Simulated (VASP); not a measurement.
Input:

```xyz
2
Lattice="0.0000 2.1953 2.1953 2.1953 0.0000 2.1953 2.1953 2.1953 0.0000" Properties=species:S:1:pos:R:3 pbc="T T T"
Ta     0.0000     0.0000     0.0000
C      2.1953     2.1953     2.1953
```

All values below come from AM05 GGA, VASP's PBE PAW potentials (set 64) (plane waves; VASP). Settings: 520 eV cut-off, 14×14×14 Γ-centred mesh, first-order Methfessel-Paxton smearing of 0.10 eV, potentials Ta_pv C.

Q: Give the stress tensor in GPa (positive for a compressed cell).

A: 
```
11.22   0.00   0.00
 0.00  11.22   0.00
 0.00   0.00  11.22
```
The pressure is its mean diagonal, 11.22 GPa.

The compound is TaC in the rock salt structure. This cell is one point of a volume scan, at 0.97 of the reference volume. The electron count is odd and the run is not spin-polarised, which forces a metal.
